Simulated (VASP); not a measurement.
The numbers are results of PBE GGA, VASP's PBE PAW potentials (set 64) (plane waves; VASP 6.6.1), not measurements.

VASP ran on this input.

### KPOINTS
```
Automatic mesh
0
Monkhorst-Pack
2 2 1
0 0 0
```

### INCAR
```
SYSTEM = Pt37 less a layer
PREC = Normal
ENCUT = 400
EDIFF = 1E-5
NELM = 100
ALGO = Fast
LREAL = Auto
LASPH = .TRUE.
ISMEAR = 1
SIGMA = 0.1
GGA = PE
LMAXMIX = 6
LWAVE = .FALSE.
LCHARG = .FALSE.
NELMIN = 4
ISYM = 0
IBRION = 2
ISIF = 2
NSW = 60
EDIFFG = -0.03
```

POSCAR:
```
Pt37 less a layer
1.0
  8.4146912141   0.0000000000   0.0000000000
  4.2073456071   7.2873362926   0.0000000000
  0.0000000000   0.0000000000  21.0374353669
Pt
28
Cart
  1.4024471332   0.8097032228   9.3736290390
  4.2073413997   0.8097032228   9.3736290390
  7.0122440809   0.8097032228   9.3736290390
  2.8048942665   3.2388128912   9.3736290390
  5.6097885330   3.2388128912   9.3736290390
  8.4146912141   3.2388128912   9.3736290390
  4.2073456071   5.6679298470   9.3736290390
  7.0122398736   5.6679298470   9.3736290390
  9.8171425547   5.6679298470   9.3736290390
  0.0000000000   1.6194064456  11.6638063279
  2.8048942665   1.6194064456  11.6638063279
  5.6097969476   1.6194064456  11.6638063279
  1.4024513406   4.0485234014  11.6638063279
  4.2073456071   4.0485234014  11.6638063279
  7.0122482882   4.0485234014  11.6638063279
  2.8048984739   6.4776330698  11.6638063279
  5.6097927403   6.4776330698  11.6638063279
  8.4146954215   6.4776330698  11.6638063279
  0.0000000000   0.0000000000  13.9540046543
  2.8048942665   0.0000000000  13.9540046543
  5.6097969476   0.0000000000  13.9540046543
  1.4024471333   2.4291096684  13.9540046543
  4.2073413997   2.4291096684  13.9540046543
  7.0122440809   2.4291096684  13.9540046543
  2.8048984738   4.8582266242  13.9540046543
  5.6097927403   4.8582266242  13.9540046543
  8.4146954215   4.8582266242  13.9540046543
  7.0122482882   4.0485234014  15.6604982989
```

POTCAR, in this order: Pt (PBE.64 set). Program: vasp_std.

Output

**OUTCAR**
```
 ion  position               nearest neighbor table
   1  0.111  0.111  0.446-  17 2.80  10 2.80  11 2.80   8 2.80   6 2.80   4 2.80   7 2.80   2 2.80
                             3 2.80
   2  0.444  0.111  0.446-  18 2.80  11 2.80  12 2.80   4 2.80   5 2.80   8 2.80   1 2.80   9 2.80
                             3 2.80
   3  0.778  0.111  0.446-  16 2.80  12 2.80  10 2.80   7 2.80   6 2.80   9 2.80   1 2.80   5 2.80
                             2 2.80
   4  0.111  0.444  0.446-  11 2.80  13 2.80  14 2.80   2 2.80   1 2.80   5 2.80   6 2.80   9 2.80
                             7 2.80
   5  0.444  0.444  0.446-  12 2.80  14 2.80   2 2.80   4 2.80  15 2.80   7 2.80   3 2.80   8 2.80
                             6 2.80
   6  0.778  0.444  0.446-  10 2.80  15 2.80  13 2.80   1 2.80   3 2.80   4 2.80   8 2.80   9 2.80
                             5 2.80
   7  0.111  0.778  0.446-  14 2.80  16 2.80  17 2.80   3 2.80   1 2.80   8 2.80   9 2.80   5 2.80
                             4 2.80
   8  0.444  0.778  0.446-  15 2.80  17 2.80  18 2.80   1 2.80   2 2.80   7 2.80   6 2.80   5 2.80
                             9 2.80
   9  0.778  0.778  0.446-  13 2.80  18 2.80  16 2.80   3 2.80   7 2.80   4 2.80   2 2.80   6 2.80
                             8 2.80
  10  0.889  0.222  0.554-   6 2.80   1 2.80   3 2.80  17 2.80  16 2.80  12 2.80  11 2.80  15 2.80
                            13 2.80  19 2.80  24 2.80  22 2.80
  11  0.222  0.222  0.554-   4 2.80   2 2.80   1 2.80  17 2.80  10 2.80  13 2.80  18 2.80  14 2.80
                            12 2.80  20 2.80  22 2.80  23 2.80
  12  0.556  0.222  0.554-   5 2.80   3 2.80   2 2.80  16 2.80  18 2.80  10 2.80  14 2.80  15 2.80
                            11 2.80  21 2.80  24 2.80  23 2.80
  13  0.889  0.556  0.554-   9 2.80   4 2.80   6 2.80  18 2.80  16 2.80  15 2.80  14 2.80  11 2.80
                            10 2.80  27 2.80  25 2.80  22 2.80
  14  0.222  0.556  0.554-   7 2.80   5 2.80   4 2.80  16 2.80  17 2.80  13 2.80  12 2.80  11 2.80
                            15 2.80  25 2.80  26 2.80  23 2.80
  15  0.556  0.556  0.554-   8 2.80   6 2.80  18 2.80  13 2.80   5 2.80  10 2.80  17 2.80  12 2.80
                            14 2.80  27 2.80  24 2.80  26 2.80
  16  0.889  0.889  0.554-   3 2.80   7 2.80   9 2.80  12 2.80  14 2.80  13 2.80  10 2.80  18 2.80
                            17 2.80  25 2.80  21 2.80  19 2.80
  17  0.222  0.889  0.554-   1 2.80   8 2.80   7 2.80  10 2.80  14 2.80  11 2.80  16 2.80  15 2.80
                            18 2.80  26 2.80  19 2.80  20 2.80
  18  0.556  0.889  0.554-   2 2.80   9 2.80   8 2.80  13 2.80  15 2.80  12 2.80  16 2.80  11 2.80
                            17 2.80  27 2.80  21 2.80  20 2.80
  19  0.000  0.000  0.663-  24 2.80  26 2.80  25 2.80  22 2.80  20 2.80  21 2.80  10 2.80  17 2.80
                            16 2.80
  20  0.333  0.000  0.663-  22 2.80  23 2.80  26 2.80  19 2.80  27 2.80  21 2.80  11 2.80  17 2.80
                            18 2.80
  21  0.667  0.000  0.663-  25 2.80  24 2.80  27 2.80  19 2.80  23 2.80  20 2.80  12 2.80  16 2.80
                            18 2.80
  22  0.000  0.333  0.663-  20 2.80  19 2.80  23 2.80  24 2.80  27 2.80  25 2.80  11 2.80  10 2.80
                            13 2.80
  23  0.333  0.333  0.663-  20 2.80  22 2.80  25 2.80  21 2.80  26 2.80  24 2.80  11 2.80  14 2.80
                            12 2.80
  24  0.667  0.333  0.663-  28 2.35  19 2.80  21 2.80  22 2.80  26 2.80  27 2.80  23 2.80  10 2.80
                            12 2.80  15 2.80
  25  0.000  0.667  0.663-  21 2.80  19 2.80  26 2.80  27 2.80  23 2.80  22 2.80  16 2.80  14 2.80
                            13 2.80
  26  0.333  0.667  0.663-  28 2.35  19 2.80  20 2.80  25 2.80  24 2.80  23 2.80  27 2.80  17 2.80
                            14 2.80  15 2.80
  27  0.667  0.667  0.663-  28 2.35  21 2.80  25 2.80  22 2.80  20 2.80  24 2.80  26 2.80  18 2.80
                            13 2.80  15 2.80
  28  0.556  0.556  0.744-  27 2.35  24 2.35  26 2.35
 Subroutine IBZKPT returns following result:
 Found      6 irreducible k-points:

 Following reciprocal coordinates:
            Coordinates               Weight
  0.250000  0.250000  0.000000      2.000000
  0.000000  0.250000  0.000000      2.000000
 -0.250000 -0.000000  0.000000      2.000000
 -0.250000  0.250000  0.000000      2.000000
  0.500000 -0.250000  0.000000      2.000000
 -0.250000  0.500000  0.000000      2.000000
   k-points           NKPTS =      6   k-points in BZ     NKDIM =      6   number of bands    NBANDS=    168
   number of dos      NEDOS =    301   number of ions     NIONS =     28
   total plane-waves  NPLWV = 190512
   dimension x,y,z NGX =    42 NGY =   42 NGZ =  108
   dimension x,y,z NGXF=    84 NGYF=   84 NGZF=  216
   ions per type =              28
   PREC   = normal    normal or accurate (medium, high low for compatibility)
   ISTART =      0    job   : 0-new  1-cont  2-samecut
...
```

OSZICAR:
```
...
RMM:   6    -0.157544738365E+03    0.10107E-03   -0.18473E-03  2031   0.978E-02    0.227E-01
RMM:   7    -0.157544699233E+03    0.39132E-04   -0.10178E-03  2043   0.711E-02    0.193E-01
RMM:   8    -0.157544447417E+03    0.25182E-03   -0.36711E-04  2031   0.444E-02    0.733E-02
RMM:   9    -0.157544415196E+03    0.32221E-04   -0.13657E-04  2079   0.241E-02    0.371E-02
RMM:  10    -0.157544400417E+03    0.14779E-04   -0.52764E-05  1641   0.140E-02    0.180E-02
RMM:  11    -0.157544400718E+03   -0.30085E-06   -0.15615E-05  1142   0.794E-03
   9 F= -.15754440E+03 E0= -.15753534E+03  d E =-.233069E-01
       N       E                     dE             d eps       ncg     rms          rms(c)
DAV:   1    -0.157545389737E+03   -0.98932E-03   -0.14825E+00  2016   0.243E+00    0.189E-01
RMM:   2    -0.157548045620E+03   -0.26559E-02   -0.16374E-02  2028   0.380E-01    0.421E-01
RMM:   3    -0.157547135365E+03    0.91026E-03   -0.37526E-03  2079   0.163E-01    0.159E-01
RMM:   4    -0.157547340807E+03   -0.20544E-03   -0.11981E-03  2091   0.825E-02    0.224E-01
RMM:   5    -0.157546995293E+03    0.34551E-03   -0.33473E-04  2037   0.456E-02    0.116E-01
RMM:   6    -0.157546935897E+03    0.59396E-04   -0.15753E-04  2025   0.295E-02    0.675E-02
RMM:   7    -0.157546944930E+03   -0.90329E-05   -0.22031E-04  2058   0.321E-02    0.554E-02
RMM:   8    -0.157546925982E+03    0.18948E-04   -0.50187E-05  1707   0.175E-02    0.236E-02
RMM:   9    -0.157546924378E+03    0.16043E-05   -0.14978E-05  1110   0.835E-03
  10 F= -.15754692E+03 E0= -.15753807E+03  d E =-.252366E-02
       N       E                     dE             d eps       ncg     rms          rms(c)
DAV:   1    -0.157546815670E+03    0.11031E-03   -0.12839E+00  2016   0.226E+00    0.179E-01
RMM:   2    -0.157549185743E+03   -0.23701E-02   -0.14408E-02  2028   0.355E-01    0.400E-01
RMM:   3    -0.157548351565E+03    0.83418E-03   -0.33036E-03  2073   0.153E-01    0.155E-01
RMM:   4    -0.157548514120E+03   -0.16255E-03   -0.10713E-03  2097   0.781E-02    0.210E-01
RMM:   5    -0.157548223405E+03    0.29072E-03   -0.29735E-04  2035   0.429E-02    0.111E-01
RMM:   6    -0.157548168931E+03    0.54474E-04   -0.13492E-04  2022   0.274E-02    0.637E-02
RMM:   7    -0.157548177282E+03   -0.83510E-05   -0.19291E-04  2052   0.300E-02    0.528E-02
RMM:   8    -0.157548160515E+03    0.16767E-04   -0.46235E-05  1637   0.167E-02    0.221E-02
RMM:   9    -0.157548159003E+03    0.15113E-05   -0.13356E-05  1098   0.791E-03
  11 F= -.15754816E+03 E0= -.15753947E+03  d E =-.375829E-02
       N       E                     dE             d eps       ncg     rms          rms(c)
DAV:   1    -0.157542561266E+03    0.55992E-02   -0.51382E+00  2016   0.453E+00    0.356E-01
RMM:   2    -0.157552335297E+03   -0.97740E-02   -0.57319E-02  2028   0.709E-01    0.820E-01
RMM:   3    -0.157548779561E+03    0.35557E-02   -0.13137E-02  2073   0.305E-01    0.314E-01
RMM:   4    -0.157549326482E+03   -0.54692E-03   -0.42215E-03  2079   0.156E-01    0.411E-01
RMM:   5    -0.157548198319E+03    0.11282E-02   -0.12100E-03  2048   0.860E-02    0.223E-01
RMM:   6    -0.157547947702E+03    0.25062E-03   -0.54513E-04  2029   0.551E-02    0.126E-01
RMM:   7    -0.157547948353E+03   -0.65081E-06   -0.77350E-04  2070   0.601E-02    0.101E-01
RMM:   8    -0.157547884160E+03    0.64193E-04   -0.18309E-04  2037   0.334E-02    0.442E-02
RMM:   9    -0.157547878110E+03    0.60503E-05   -0.53601E-05  1655   0.155E-02
  12 F= -.15754788E+03 E0= -.15753950E+03  d E =-.347739E-02
       N       E                     dE             d eps       ncg     rms          rms(c)
DAV:   1    -0.157546604979E+03    0.12792E-02   -0.19470E+00  2016   0.279E+00    0.218E-01
RMM:   2    -0.157550465838E+03   -0.38609E-02   -0.21503E-02  2028   0.436E-01    0.541E-01
RMM:   3    -0.157548854571E+03    0.16113E-02   -0.48752E-03  2073   0.186E-01    0.188E-01
RMM:   4    -0.157549078598E+03   -0.22403E-03   -0.15372E-03  2079   0.940E-02    0.250E-01
RMM:   5    -0.157548646592E+03    0.43201E-03   -0.44136E-04  2034   0.522E-02    0.132E-01
RMM:   6    -0.157548558311E+03    0.88281E-04   -0.21603E-04  2028   0.344E-02    0.755E-02
RMM:   7    -0.157548560238E+03   -0.19270E-05   -0.28505E-04  2037   0.367E-02    0.560E-02
RMM:   8    -0.157548541525E+03    0.18713E-04   -0.59718E-05  1857   0.192E-02    0.266E-02
RMM:   9    -0.157548538865E+03    0.26597E-05   -0.19084E-05  1140   0.938E-03
  13 F= -.15754854E+03 E0= -.15753995E+03  d E =-.413815E-02
       N       E                     dE             d eps       ncg     rms          rms(c)
DAV:   1    -0.157548875428E+03   -0.33390E-03   -0.16211E+00  2016   0.253E+00    0.218E-01
RMM:   2    -0.157553260950E+03   -0.43855E-02   -0.19427E-02  2028   0.405E-01    0.642E-01
RMM:   3    -0.157550624705E+03    0.26362E-02   -0.42863E-03  2064   0.176E-01    0.189E-01
RMM:   4    -0.157550940159E+03   -0.31545E-03   -0.13315E-03  2097   0.880E-02    0.255E-01
RMM:   5    -0.157550565338E+03    0.37482E-03   -0.46762E-04  2031   0.515E-02    0.170E-01
RMM:   6    -0.157550388214E+03    0.17712E-03   -0.20850E-04  2028   0.343E-02    0.689E-02
RMM:   7    -0.157550437191E+03   -0.48977E-04   -0.27432E-04  2031   0.359E-02    0.847E-02
RMM:   8    -0.157550386700E+03    0.50490E-04   -0.70369E-05  1923   0.203E-02    0.256E-02
RMM:   9    -0.157550384450E+03    0.22500E-05   -0.20650E-05  1176   0.935E-03
  14 F= -.15755038E+03 E0= -.15754211E+03  d E =-.184559E-02
       N       E                     dE             d eps       ncg     rms          rms(c)
DAV:   1    -0.157549130682E+03    0.12560E-02   -0.23264E+00  2016   0.303E+00    0.264E-01
RMM:   2    -0.157555613890E+03   -0.64832E-02   -0.28341E-02  2028   0.488E-01    0.780E-01
RMM:   3    -0.157551743146E+03    0.38707E-02   -0.62999E-03  2061   0.213E-01    0.235E-01
RMM:   4    -0.157552159785E+03   -0.41664E-03   -0.19958E-03  2103   0.108E-01    0.304E-01
RMM:   5    -0.157551646280E+03    0.51351E-03   -0.69061E-04  2031   0.625E-02    0.209E-01
RMM:   6    -0.157551383497E+03    0.26278E-03   -0.28605E-04  2028   0.404E-02    0.850E-02
RMM:   7    -0.157551457919E+03   -0.74423E-04   -0.40398E-04  2049   0.433E-02    0.105E-01
RMM:   8    -0.157551378768E+03    0.79151E-04   -0.11223E-04  2016   0.254E-02    0.327E-02
RMM:   9    -0.157551375232E+03    0.35361E-05   -0.32037E-05  1347   0.116E-02
  15 F= -.15755138E+03 E0= -.15754344E+03  d E =-.283637E-02
       N       E                     dE             d eps       ncg     rms          rms(c)
DAV:   1    -0.157551169380E+03    0.20939E-03   -0.73509E-01  2016   0.172E+00    0.187E-01
RMM:   2    -0.157554254123E+03   -0.30847E-02   -0.94368E-03  2028   0.274E-01    0.592E-01
RMM:   3    -0.157551990183E+03    0.22639E-02   -0.21047E-03  2046   0.119E-01    0.147E-01
RMM:   4    -0.157552224743E+03   -0.23456E-03   -0.85290E-04  2037   0.674E-02    0.200E-01
RMM:   5    -0.157551968442E+03    0.25630E-03   -0.33090E-04  2028   0.419E-02    0.108E-01
RMM:   6    -0.157551909029E+03    0.59413E-04   -0.15203E-04  2016   0.283E-02    0.506E-02
RMM:   7    -0.157551922077E+03   -0.13048E-04   -0.89412E-05  2010   0.203E-02    0.509E-02
RMM:   8    -0.157551905493E+03    0.16584E-04   -0.35312E-05  1383   0.136E-02    0.265E-02
RMM:   9    -0.157551901095E+03    0.43978E-05   -0.10297E-05  1083   0.677E-03
  16 F= -.15755190E+03 E0= -.15754409E+03  d E =-.525863E-03
       N       E                     dE             d eps       ncg     rms          rms(c)
DAV:   1    -0.157551896762E+03    0.87308E-05   -0.21487E-02  2112   0.294E-01    0.332E-02
RMM:   2    -0.157551995926E+03   -0.99165E-04   -0.27662E-04  2025   0.467E-02    0.109E-01
RMM:   3    -0.157551917127E+03    0.78800E-04   -0.61332E-05  1890   0.203E-02    0.281E-02
RMM:   4    -0.157551921485E+03   -0.43584E-05   -0.23965E-05  1140   0.112E-02
  17 F= -.15755192E+03 E0= -.15754409E+03  d E =-.546253E-03
```

OUTCAR:
```
------------------------ aborting loop because EDIFF is reached ----------------------------------------
  FORCE on cell =-STRESS in cart. coord.  units (eV):
  Direction    XX          YY          ZZ          XY          YZ          ZX
  --------------------------------------------------------------------------------------
  Total      -39.2758589    -39.2789799     -0.3011484      0.0025787     -0.0000675     -0.0000109
  in kB      -48.7794033    -48.7832795     -0.3740170      0.0032027     -0.0000838     -0.0000136
  external PRESSURE =     -32.6455666 kB  Pullay stress =       0.0000000 kB
  volume of cell :     1290.03
      direct lattice vectors                 reciprocal lattice vectors
     8.414691214  0.000000000  0.000000000     0.118839774 -0.068612176  0.000000000
     4.207345607  7.287336293  0.000000000     0.000000000  0.137224352  0.000000000
     0.000000000  0.000000000 21.037435367     0.000000000  0.000000000  0.047534311
 POSITION                                       TOTAL-FORCE (eV/Angst)
 -----------------------------------------------------------------------------------
      1.39936      0.80792      9.30177         0.005284      0.003045      0.004607
      4.21044      0.80792      9.30176        -0.005278      0.003047      0.004602
      7.01224      0.80986      9.35106         0.000003      0.014953      0.002032
      2.80490      3.24238      9.30177         0.000004     -0.006092      0.004610
      5.60376      3.23533      9.36098         0.007644      0.004416      0.001657
      8.42073      3.23533      9.36098        -0.007640      0.004414      0.001669
      4.20748      5.66785      9.35107         0.012954     -0.007477      0.002018
      7.01225      5.67490      9.36098        -0.000000     -0.008823      0.001656
      9.81701      5.66785      9.35106        -0.012947     -0.007476      0.002024
      8.41498      1.61187     11.65993        -0.004651     -0.000116     -0.000929
      2.80490      1.61941     11.60981         0.000001     -0.000002     -0.007787
      5.60951      1.61187     11.65992         0.004642     -0.000111     -0.000943
      9.82381      4.05204     11.65993        -0.002231      0.004078     -0.000940
      4.20067      4.05204     11.65992         0.002222      0.004077     -0.000943
      7.01224      4.04852     11.68507        -0.000010     -0.000001      0.016935
     11.21959      6.47763     11.64831        -0.000001     -0.000004     -0.007911
      5.60340      6.48165     11.65992        -0.002428     -0.003964     -0.000936
      8.42108      6.48165     11.65992         0.002415     -0.003967     -0.000948
      0.00787      0.00454     13.95683        -0.007522     -0.004346     -0.001502
      2.80490      0.01856     13.95645        -0.000004      0.003950     -0.008926
      5.60192      0.00455     13.95682         0.007528     -0.004348     -0.001519
      1.41852      2.41983     13.95646         0.003442     -0.001984     -0.008919
      4.19128      2.41983     13.95645        -0.003421     -0.001967     -0.008925
      7.01225      2.36821     13.98812         0.000011     -0.000932     -0.002724
      2.80490      4.84914     13.95683         0.000001      0.008682     -0.001506
      5.55705      4.88868     13.98811        -0.000811      0.000472     -0.002742
      8.46744      4.88867     13.98811         0.000808      0.000458     -0.002736
      7.01224      4.04853     15.93513        -0.000015      0.000020      0.019027
 -----------------------------------------------------------------------------------
    total drift:                                0.000026      0.000010     -0.049680
  FREE ENERGIE OF THE ION-ELECTRON SYSTEM (eV)
  ---------------------------------------------------
  free  energy   TOTEN  =      -157.5519214854 eV

  energy  without entropy=     -157.5284168620  energy(sigma->0) =     -157.54408661

 reached required accuracy - stopping structural energy minimisation
```
(Selected blocks of OUTCAR.)

CONTCAR:
```
Pt37 less a layer
   1.00000000000000
     8.4146912140999994    0.0000000000000000    0.0000000000000000
     4.2073456070999997    7.2873362926000000    0.0000000000000000
     0.0000000000000000    0.0000000000000000   21.0374353668999987
  Pt
    28
Direct
     0.1108662442065404    0.1108664234045222    0.4421532486320990
     0.4449340342887789    0.1108663222210509    0.4421526903472817
     0.7777673575163107    0.1111319398737422    0.4444961123495382
     0.1108663365565941    0.4449338254842299    0.4421532903984781
     0.4439664492210379    0.4439658610496746    0.4449677377352477
     0.7787348087422089    0.4439659310067107    0.4449678635791607
     0.1111320743474354    0.7777672669706232    0.4444965701879752
     0.4439663333808243    0.7787345993845736    0.4449676567186684
     0.7777674100020520    0.7777673618277079    0.4444959789369153
     0.8894401565164504    0.2211871776659020    0.5542465984181931
     0.2222220355919754    0.2222221425901884    0.5518641270753849
     0.5560389282334743    0.2211874948344297    0.5542461189818263
     0.8894402599026279    0.5560389544420403    0.5542465444465449
     0.2211873162239122    0.5560389893582475    0.5542464060103321
     0.5555555325943400    0.5555553696020452    0.5554416354181961
     0.8888886028510390    0.8888887491039897    0.5536943011143175
     0.2211871876719265    0.8894401780700539    0.5542463725714359
     0.5560388608842094    0.8894401729051328    0.5542460320194822
     0.0006233501876315    0.0006235408444569    0.6634284848636682
     0.3320600790041813    0.0025466455806630    0.6634100688706129
     0.6654192380085999    0.0006238662371754    0.6634279221925609
     0.0025467469283670    0.3320597513052108    0.6634108886579190
     0.3320605925515592    0.3320600362707820    0.6634100217758331
     0.6708465376469004    0.3249760130674012    0.6649158248627995
     0.0006236565099519    0.6654194594232429    0.6634284065612812
     0.3249755419936210    0.6708459298872985    0.6649152867516636
     0.6708462680413706    0.6708445954629149    0.6649154051933472
     0.5555540603960826    0.5555574021259928    0.7574654053292399
```

### OUTCAR
```
 val. band max:       -0.0854441042   @ k =  -0.2500   0.5000   0.0000

 cond. band min:      -0.0792491087   @ k =  -0.2500  -0.0000   0.0000


 Fermi energy:        -0.0795511938

 k-point     1 :       0.2500    0.2500    0.0000
  band No.  band energies     occupation
      1      -8.7094      2.00000
      2      -7.1924      2.00000
      3      -7.1066      2.00000
      4      -6.6449      2.00000
      5      -6.6129      2.00000
      6      -6.5274      2.00000
      7      -6.3105      2.00000
      8      -6.2062      2.00000
      9      -6.1702      2.00000
     10      -6.0829      2.00000
     11      -5.8923      2.00000
     12      -5.8260      2.00000
     13      -5.7883      2.00000
     14      -5.6400      2.00000
     15      -5.6312      2.00000
     16      -5.5674      2.00000
     17      -5.4460      2.00000
     18      -5.3956      2.00000
     19      -5.3919      2.00000
     20      -5.3707      2.00000
     21      -5.2548      2.00000
     22      -5.2400      2.00000
     23      -5.2094      2.00000
     24      -5.2084      2.00000
     25      -5.1691      2.00000
     26      -5.1296      2.00000
     27      -5.1083      2.00000
     28      -5.1043      2.00000
     29      -4.8015      2.00000
     30      -4.7821      2.00000
     31      -4.7437      2.00000
     32      -4.7369      2.00000
     33      -4.5897      2.00000
     34      -4.5129      2.00000
     35      -4.4769      2.00000
     36      -4.3361      2.00000
     37      -4.1815      2.00000
     38      -4.1744      2.00000
     39      -4.0798      2.00000
     40      -4.0749      2.00000
     41      -4.0221      2.00000
     42      -4.0138      2.00000
     43      -3.9986      2.00000
     44      -3.9259      2.00000
     45      -3.8465      2.00000
     46      -3.8230      2.00000
     47      -3.7159      2.00000
     48      -3.6602      2.00000
     49      -3.6303      2.00000
     50      -3.6016      2.00000
     51      -3.5804      2.00000
...
```

The cell holds a wide vacuum, so values per volume refer to the whole cell. Unless said otherwise, spin-orbit coupling is left out, though it shifts the bands of the heavy elements here.

The cell is a thin slab with vacuum, built from Pt (fcc): a Pt adatom in a threefold hollow of the close-packed face, right above an atom of the second layer (the hcp hollow). It is one end point of a hop between hollow sites.
